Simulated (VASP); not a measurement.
# ScInTeSe (P3m1) in VASP: further runs, part 2 of 2

VASP 6.6.1. The steps go on from the part before.

### 3 Relaxation of cell and atoms, PBE

This run uses another cell than the first one, of 29.15 Å³/atom, 1.006 times its volume.

File INCAR:

```
ALGO = Normal
EDIFF = 1E-7
EDIFFG = -0.005
ENCUT = 520
GGA = PE
IBRION = 2
ISIF = 3
ISMEAR = 0
KPAR = 4
LASPH = T
LCHARG = F
LREAL = F
LWAVE = F
NELM = 120
NSW = 60
POTIM = 0.3
PREC = Accurate
SIGMA = 0.1
```

File KPOINTS:

```
k-points
0
Gamma
  10 10 4
```

File POSCAR:

```
ScInTeSe                                
1.0
    4.0846008325     -0.0000000000      0.0000000000
   -2.0423004162      3.5373680826     -0.0000000000
   -0.0000000000      0.0000000000      8.0701912892
  Sc              In              Te              Se            
     1     1     1     1
Direct
     0.0000000000000000    0.0000000000000000    0.9917902756663536
     1.0000000000000000    0.0000000000000000    0.5052282805518427
     0.3333333300000021    0.6666666699999979    0.2161219886001629
     0.6666666699999979    0.3333333300000021    0.8220600551816369
```

Potentials or basis: VASP PAW PBE potentials, release 64 (Sc_sv, In_d, Te, Se).

On the command line:

```sh
> cat potpaw_PBE.64/Sc_sv/POTCAR potpaw_PBE.64/In_d/POTCAR potpaw_PBE.64/Te/POTCAR potpaw_PBE.64/Se/POTCAR > POTCAR
> mpirun -np 4 vasp_std > vasp.out
```

OUTCAR:

```text
EDIFF = 1E-7
   EDIFFG = -0.005
   ENCUT = 520
   GGA = PE
   IBRION = 2
   ISIF = 3
   ISMEAR = 0
   LASPH = T
   LREAL = F
   NELM = 120
   NSW = 60
   POTIM = 0.3
   PREC = Accurate

 ion  position               nearest neighbor table
   1  0.000  0.000  0.992-   4 2.73   4 2.73   4 2.73   3 2.97   3 2.97   3 2.97
   2  0.000  0.000  0.505-   3 3.32   3 3.32   3 3.32
   3  0.333  0.667  0.216-   1 2.97   1 2.97   1 2.97   2 3.32   2 3.32   2 3.32
   4  0.667  0.333  0.822-   1 2.73   1 2.73   1 2.73

  LATTYP: Found a hexagonal cell.
 ALAT       =     4.0846008325
 C/A-ratio  =     1.9757600853

  Lattice vectors:

 A1 = (   4.0846008325,   0.0000000000,   0.0000000000)
 A2 = (  -2.0423004162,   3.5373680826,   0.0000000000)
 A3 = (   0.0000000000,   0.0000000000,   8.0701912892)

Analysis of symmetry for initial positions (statically):
=====================================================================
 Subroutine PRICEL returns:
 Original cell was already a primitive cell.

 Routine SETGRP: Setting up the symmetry group for a
 hexagonal supercell.

 Subroutine GETGRP returns: Found  6 space group operations
 (whereof  6 operations were pure point group operations)
 out of a pool of 24 trial point group operations.

[... 175 lines left out ...]
  -------------------------------------------------------------------------------------
  Total       -0.0199597     -0.0199597      0.0089163     -0.0000000      0.0000000     -0.0000000
  in kB       -0.2742523     -0.2742523      0.1225133     -0.0000000      0.0000000     -0.0000000
  external PRESSURE =      -0.1419971 kB  Pullay stress =       0.0000000 kB
[... 63 lines left out ...]
--------------------------------------- Ionic step        3  -------------------------------------------

 number of electron      36.0000007 magnetization

 Free energy of the ion-electron system (eV)
  ---------------------------------------------------
  ext. energy  EPLUGINS =         0.00000000
  ---------------------------------------------------
  free energy    TOTEN  =       -19.42625099 eV

  energy without entropy =      -19.42404185  energy(sigma->0) =      -19.42514642

 E-fermi :   4.8784     XC(G=0):  -9.2093

 val. band max:        4.7415188457   @ k =   0.5000   0.0000   0.5000
 cond. band min:       4.9304411882   @ k =   0.1000   0.0000   0.5000
 fundamental gap:      0.1889223425
 Fermi energy:         4.8784251341

 k-point     1 :       0.0000    0.0000    0.0000
  band No.  band energies     occupation
      1     -45.5418      2.00000
      2     -24.1591      2.00000
      3     -24.1338      2.00000
      4     -24.1338      2.00000
      5      -9.7583      2.00000
      6      -9.7583      2.00000
[... 589 lines left out ...]
     21       6.6060      0.00000
     22       6.6758      0.00000

 [... further k-points ...]

------------------------ aborting loop because EDIFF is reached ----------------------------------------

  FORCE on cell =-STRESS in cart. coord.  units (eV):
  Direction    XX          YY          ZZ          XY          YZ          ZX
  --------------------------------------------------------------------------------------
  -------------------------------------------------------------------------------------
  Total        0.0082385      0.0082385      0.0181589      0.0000000      0.0000000     -0.0000000
  in kB        0.1132865      0.1132865      0.2497019      0.0000000      0.0000000     -0.0000000
  external PRESSURE =       0.1587583 kB  Pullay stress =       0.0000000 kB
[... 19 lines left out ...]
  FREE ENERGIE OF THE ION-ELECTRON SYSTEM (eV)
  ---------------------------------------------------
  free  energy   TOTEN  =       -19.4262509878 eV

  energy  without entropy=      -19.4240418537  energy(sigma->0) =      -19.42514642

 reached required accuracy - stopping structural energy minimisation
```

OSZICAR:

```text
N       E                     dE             d eps       ncg     rms          rms(c)
DAV:   1     0.341321713126E+03    0.34132E+03   -0.15786E+04  2200   0.165E+03
DAV:   2     0.219206515774E+02   -0.31940E+03   -0.31594E+03  2208   0.474E+02
[... 25 lines left out ...]
DAV:   1    -0.194263496537E+02   -0.10585E-03   -0.45996E-03  3128   0.925E-01    0.646E-02
DAV:   2    -0.194262695260E+02    0.80128E-04   -0.29196E-04  2776   0.254E-01    0.263E-02
DAV:   3    -0.194262510933E+02    0.18433E-04   -0.51810E-05  2744   0.793E-02    0.997E-03
DAV:   4    -0.194262504209E+02    0.67249E-06   -0.60364E-06  3694   0.284E-02    0.692E-03
DAV:   5    -0.194262506844E+02   -0.26353E-06   -0.46302E-07  2584   0.676E-03    0.365E-03
DAV:   6    -0.194262509833E+02   -0.29894E-06   -0.11385E-07  1858   0.447E-03    0.705E-04
DAV:   7    -0.194262509878E+02   -0.44797E-08   -0.64803E-08  1424   0.382E-03
   3 F= -.19426251E+02 E0= -.19425146E+02  d E =-.141004E-04
```

CONTCAR:

```text
ScInTeSe
   1.00000000000000
     4.0825738542071832   -0.0000000000000287   -0.0000000000000000
    -2.0412869270536413    3.5356126679094819    0.0000000000000000
     0.0000000000000000    0.0000000000000000    8.0719803130799530
  Sc              In              Te              Se
     1     1     1     1
Direct
     0.0000000000000000    0.0000000000000000    0.9917823976511004
     0.0000000000000000    0.0000000000000000    0.5051695824293021
     0.3333333300000021    0.6666666699999979    0.2161954881402482
     0.6666666699999979    0.3333333300000021    0.8220531317793454

  0.00000000E+00  0.00000000E+00  0.00000000E+00
  0.00000000E+00  0.00000000E+00  0.00000000E+00
  0.00000000E+00  0.00000000E+00  0.00000000E+00
  0.00000000E+00  0.00000000E+00  0.00000000E+00
```

Run time: 44 s. Hardware: 4 MPI ranks of Intel Xeon 6975P-C (Granite Rapids), shared host; peak memory 0.35 GiB.

What came out:

- Free energy: -19.4263 eV
- Relaxed volume: 29.13 Å³/atom
- Relaxed cell: a = 4.083 Å, b = 4.083 Å, c = 8.072 Å, α = 90.00°, β = 90.00°, γ = 120.00°
- Space group after relaxing (to 0.05 Å): P3m1 (No. 156)
- Energy gained by relaxing: 0.0 meV/atom
- Ionic steps: 3
- Pressure after relaxing: 0.0 GPa
- Largest force after relaxing: 0.004 eV/Å
- Band gap on the k mesh: none (metal or under the smearing width)

Forces on the atoms (eV/Å):
```
Sc   0.000  0.000  0.002
In   0.000  0.000 -0.004
Te   0.000  0.000  0.004
Se   0.000  0.000 -0.003
```

Final structure:
```
Sc In Te Se
1.0
     4.08257    0.00000    0.00000
    -2.04129    3.53561    0.00000
     0.00000    0.00000    8.07198
Sc In Te Se
1 1 1 1
Direct
  0.00000 0.00000 0.99178
  0.00000 0.00000 0.50517
  0.33333 0.66667 0.21620
  0.66667 0.33333 0.82205
```

### 4 Single point, r2SCAN

This run uses another cell than the first one, of 29.13 Å³/atom, 1.006 times its volume.

File INCAR:

```
SYSTEM = ScInTeSe
PREC     = Accurate       ! precision mode
ENCUT    = 520            ! plane-wave cutoff, eV
EDIFF    = 1E-6           ! SCF threshold, eV
ISMEAR   = 0              ! smearing method
SIGMA    = 0.1            ! smearing width, eV
LREAL    = .FALSE.        ! projectors in reciprocal space
LASPH    = .TRUE.         ! aspherical terms in the spheres
NELM     = 150            ! most SCF steps
ALGO     = Normal         ! electronic algorithm
ISIF     = 2              ! what is computed and relaxed
LWAVE    = .FALSE.        ! write WAVECAR
LCHARG   = .FALSE.        ! write CHGCAR
METAGGA  = R2SCAN         ! meta-GGA
LMIXTAU  = .TRUE.       
NBANDS   = 26             ! bands
KPAR     = 4
```

File KPOINTS:

```
Automatic mesh
0
G
  10 10 4
  0 0 0
```

File POSCAR:

```
ScInTeSe                                
1.0
    4.0825738542     -0.0000000000     -0.0000000000
   -2.0412869271      3.5356126679      0.0000000000
    0.0000000000      0.0000000000      8.0719803131
  Sc              In              Te              Se            
     1     1     1     1
Direct
     0.0000000000000000    0.0000000000000000    0.9917823976511004
     0.0000000000000000    0.0000000000000000    0.5051695824293021
     0.3333333300000021    0.6666666699999979    0.2161954881402482
     0.6666666699999979    0.3333333300000021    0.8220531317793454
```

Potentials or basis: VASP PAW PBE potentials, release 64 (Sc_sv, In_d, Te, Se).

On the command line:

```sh
> cat potpaw_PBE.64/Sc_sv/POTCAR potpaw_PBE.64/In_d/POTCAR potpaw_PBE.64/Te/POTCAR potpaw_PBE.64/Se/POTCAR > POTCAR
> mpirun -np 4 vasp_std > vasp.out
```

OUTCAR:

```text
SYSTEM = ScInTeSe
   PREC = Accurate
   ENCUT = 520
   EDIFF = 1E-6
   ISMEAR = 0
   LREAL = .FALSE.
   LASPH = .TRUE.
   NELM = 150
   ISIF = 2
   METAGGA = R2SCAN

 ion  position               nearest neighbor table
   1  0.000  0.000  0.992-   4 2.73   4 2.73   4 2.73   3 2.97   3 2.97   3 2.97
   2  0.000  0.000  0.505-   3 3.32   3 3.32   3 3.32
   3  0.333  0.667  0.216-   1 2.97   1 2.97   1 2.97   2 3.32   2 3.32   2 3.32
   4  0.667  0.333  0.822-   1 2.73   1 2.73   1 2.73

  LATTYP: Found a hexagonal cell.
 ALAT       =     4.0825738542
 C/A-ratio  =     1.9771792505

  Lattice vectors:

 A1 = (   4.0825738542,   0.0000000000,   0.0000000000)
 A2 = (  -2.0412869271,   3.5356126679,   0.0000000000)
 A3 = (   0.0000000000,   0.0000000000,   8.0719803131)

Analysis of symmetry for initial positions (statically):
=====================================================================
 Subroutine PRICEL returns:
 Original cell was already a primitive cell.

 Routine SETGRP: Setting up the symmetry group for a
 hexagonal supercell.

 Subroutine GETGRP returns: Found  6 space group operations
 (whereof  6 operations were pure point group operations)
 out of a pool of 24 trial point group operations.

The static configuration has the point symmetry C_3v.

Analysis of symmetry for dynamics (positions and initial velocities):
=====================================================================
 Subroutine PRICEL returns:
 Original cell was already a primitive cell.

 Routine SETGRP: Setting up the symmetry group for a
 hexagonal supercell.

 Subroutine GETGRP returns: Found  6 space group operations
 (whereof  6 operations were pure point group operations)
 out of a pool of 24 trial point group operations.

The dynamic configuration has the point symmetry C_3v.

 Subroutine INISYM returns: Found  6 space group operations
 (whereof  6 operations are pure point group operations),
 and found     1 'primitive' translations

----------------------------------------------------------------------------------------

                                     Primitive cell

  volume of cell :     116.5142

  direct lattice vectors                    reciprocal lattice vectors
     4.082573854  0.000000000  0.000000000     0.244943517  0.141418206  0.000000000
    -2.041286927  3.535612668  0.000000000     0.000000000  0.282836412  0.000000000
     0.000000000  0.000000000  8.071980313     0.000000000  0.000000000  0.123885337

  length of vectors
     4.082573854  4.082573852  8.071980313     0.282836411  0.282836412  0.123885337

  position of ions in fractional coordinates (direct lattice)
     0.000000000  0.000000000  0.991782398
     0.000000000  0.000000000  0.505169582
     0.333333330  0.666666670  0.216195488
     0.666666670  0.333333330  0.822053132

  ion indices of the primitive-cell ions
   primitive index   ion index
                 1           1
                 2           2
                 3           3
                 4           4

----------------------------------------------------------------------------------------

 KPOINTS: Automatic mesh

Automatic generation of k-mesh.
 Grid dimensions read from file:
 generate k-points for:   10   10    4

 Generating k-lattice:

  Cartesian coordinates                     Fractional coordinates (reciprocal lattice)
     0.024494352  0.014141821  0.000000000     0.100000000  0.000000000  0.000000000
     0.000000000  0.028283641  0.000000000     0.000000000  0.100000000  0.000000000
     0.000000000  0.000000000  0.030971334     0.000000000  0.000000000  0.250000000

  Length of vectors
     0.028283641  0.028283641  0.030971334

  Shift w.r.t. Gamma in fractional coordinates (k-lattice)
     0.000000000  0.000000000  0.000000000

 Subroutine IBZKPT returns following result:
 ===========================================

 Found     50 irreducible k-points:

 Following reciprocal coordinates:
            Coordinates               Weight
  0.000000  0.000000  0.000000      1.000000
  0.100000  0.000000  0.000000      6.000000
  0.200000  0.000000  0.000000      6.000000
  0.300000  0.000000  0.000000      6.000000
  0.400000  0.000000  0.000000      6.000000
  0.500000  0.000000  0.000000      3.000000
[... 16 lines left out ...]
  0.000000  0.400000  0.250000      6.000000
  0.500000  0.000000  0.250000      6.000000
 [... further k-points ...]
   k-points           NKPTS =     50   k-points in BZ     NKDIM =     50   number of bands    NBANDS=     26
   number of dos      NEDOS =    301   number of ions     NIONS =      4
   total plane-waves  NPLWV =  54000
   dimension x,y,z NGX =    30 NGY =   30 NGZ =   60
   dimension x,y,z NGXF=    60 NGYF=   60 NGZF=  120
   ions per type =               1   1   1   1
   NGX,Y,Z   is equivalent  to a cutoff of  12.22, 12.22, 12.36 a.u.
   NGXF,Y,Z  is equivalent  to a cutoff of  24.43, 24.43, 24.71 a.u.
 SYSTEM =  ScInTeSe
   PREC   = accura    normal or accurate (medium, high low for compatibility)
   ISTART =      0    job   : 0-new  1-cont  2-samecut
   ICHARG =      2    charge: 1-file 2-atom 10-const
   ISPIN  =      1    spin polarized calculation?
   LNONCOLLINEAR =      F non collinear calculations
   LSORBIT =      F    spin-orbit coupling
   LASPH  =      T    aspherical Exc in radial PAW
   ENCUT  =  520.0 eV  38.22 Ry    6.18 a.u.   7.59  7.59 15.01*2*pi/ulx,y,z
   NELM   =    150;   NELMIN=  2; NELMDL= -5     # of ELM steps
   EDIFF  = 0.1E-05   stopping-criterion for ELM
   LREAL  =      F    real-space projection
   EDIFFG = 0.1E-04   stopping-criterion for IOM
   NSW    =      0    number of steps for IOM
   IBRION =     -1    ionic relax: 0-MD 1-quasi-New 2-CG
   NFREE  =      0    steps in history (QN), initial steepest desc. (CG)
   ISIF   =      2    stress and relaxation
   ISYM   =      2    0-nonsym 1-usesym 2-fastsym
   POTIM  = 0.5000    time-step for ionic-motion
   TEBEG  =    0.0;   TEEND  =   0.0 temperature during run
   PSTRESS=    0.0 pullay stress
   NELECT =      36.0000    total number of electrons
   NUPDOWN=      -1.0000    fix difference up-down
   EMIN   =  10.00;   EMAX   =-10.00  energy-range for DOS
   EFERMI =   0.00;   METHOD = LEGACY
   ISMEAR =     0;   SIGMA  =   0.10  broadening in eV -4-tet -1-fermi 0-gaus
   EFERMI_NEDOS =   21; number of points for ismear=-14 and -15
   IALGO  =     38    algorithm
   IMIX   =      4    mixing-type and parameters
     AMIX     =   0.40;   BMIX     =  1.00
     AMIX_MAG =   1.60;   BMIX_MAG =  1.00
  volume/ion in A,a.u.               =      29.13       196.57
  Fermi-wavevector in a.u.,A,eV,Ry     =   1.106750  2.091454 16.665705  1.224895
  Thomas-Fermi vector in A             =   2.243255
   LORBIT       =      0    0 simple, 1 ext, 2 COOP (PROOUT), +10 PAW based schemes
   METAGGA = R2SCAN    functional components
   LHFCALC =     F    Hartree Fock is set to
   AEXX    =    0.0000 exact exchange contribution
   IVDW    =     0    specifies the selected vdW correction
   LEPSILON=     F    determine dielectric tensor
   LRPA    =     F    only Hartree local field effects (RPA)
 non-spin polarized calculation
 Gauss-broadening in eV      SIGMA  =   0.10
  energy-cutoff  :      520.00
  volume of cell :      116.51
 maximum number of plane-waves:      3174
   NGX = 15   NGY = 15   NGZ = 31

 number of electron      36.0000007 magnetization

 Free energy of the ion-electron system (eV)
  ---------------------------------------------------
  ext. energy  EPLUGINS =         0.00000000
  ---------------------------------------------------
  free energy    TOTEN  =       -78.25723673 eV

  energy without entropy =      -78.25609949  energy(sigma->0) =      -78.25666811

 E-fermi :   4.8846     XC(G=0):  -9.6733

 val. band max:        4.8417092798   @ k =   0.5000   0.0000   0.5000
 cond. band min:       5.0489346025   @ k =   0.4000   0.1000   0.5000
 fundamental gap:      0.2072253227
 Fermi energy:         4.8846402969

 k-point     1 :       0.0000    0.0000    0.0000
  band No.  band energies     occupation
      1     -47.8152      2.00000
      2     -25.4599      2.00000
      3     -25.4315      2.00000
      4     -25.4314      2.00000
      5     -10.3884      2.00000
      6     -10.3883      2.00000
[... 685 lines left out ...]
     25       8.6329      0.00000
     26       9.1468      0.00000

 [... further k-points ...]

------------------------ aborting loop because EDIFF is reached ----------------------------------------

  FORCE on cell =-STRESS in cart. coord.  units (eV):
  Direction    XX          YY          ZZ          XY          YZ          ZX
  --------------------------------------------------------------------------------------
  -------------------------------------------------------------------------------------
  Total       -0.2536963     -0.2536963     -0.2486976     -0.0000000      0.0000000      0.0000000
  in kB       -3.4885579     -3.4885579     -3.4198205     -0.0000000      0.0000000      0.0000000
  external PRESSURE =      -3.4656454 kB  Pullay stress =       0.0000000 kB

 VOLUME and BASIS-vectors are now :
 -----------------------------------------------------------------------------
  energy-cutoff  :      520.00
  volume of cell :      116.51
      direct lattice vectors                 reciprocal lattice vectors
     4.082573854  0.000000000  0.000000000     0.244943517  0.141418206  0.000000000
    -2.041286927  3.535612668  0.000000000     0.000000000  0.282836412  0.000000000
     0.000000000  0.000000000  8.071980313     0.000000000  0.000000000  0.123885337

 POSITION                                       TOTAL-FORCE (eV/Angst)
 -----------------------------------------------------------------------------------
      0.00000      0.00000      8.00565         0.000000     -0.000000     -0.005843
      0.00000      0.00000      4.07772         0.000000     -0.000000     -0.068583
     -0.00000      2.35708      1.74513         0.000000      0.000000      0.014648
      2.04129      1.17854      6.63560        -0.000000      0.000000      0.059778
 -----------------------------------------------------------------------------------
    total drift:                               -0.000002      0.000001      0.000892

  FREE ENERGIE OF THE ION-ELECTRON SYSTEM (eV)
  ---------------------------------------------------
  free  energy   TOTEN  =       -78.2572367308 eV

  energy  without entropy=      -78.2560994851  energy(sigma->0) =      -78.25666811
```

It took 2 min on 4 MPI ranks of Intel Xeon 6975P-C (Granite Rapids), shared host; peak memory 0.36 GiB.

Results:

```yaml
Free_energy: -78.2572 eV
Pressure: -0.3 GPa
Largest_force: 0.069 eV/Å
Band_gap_on_the_k_mesh: none (metal or under the smearing width)
```

Forces in eV/Å, atoms in the order of the input:
```
Sc   0.000  0.000 -0.006
In   0.000  0.000 -0.069
Te   0.000  0.000  0.015
Se   0.000  0.000  0.060
```

Caveat: the PAW data sets were made with another functional, which shifts forces and pressure a little.
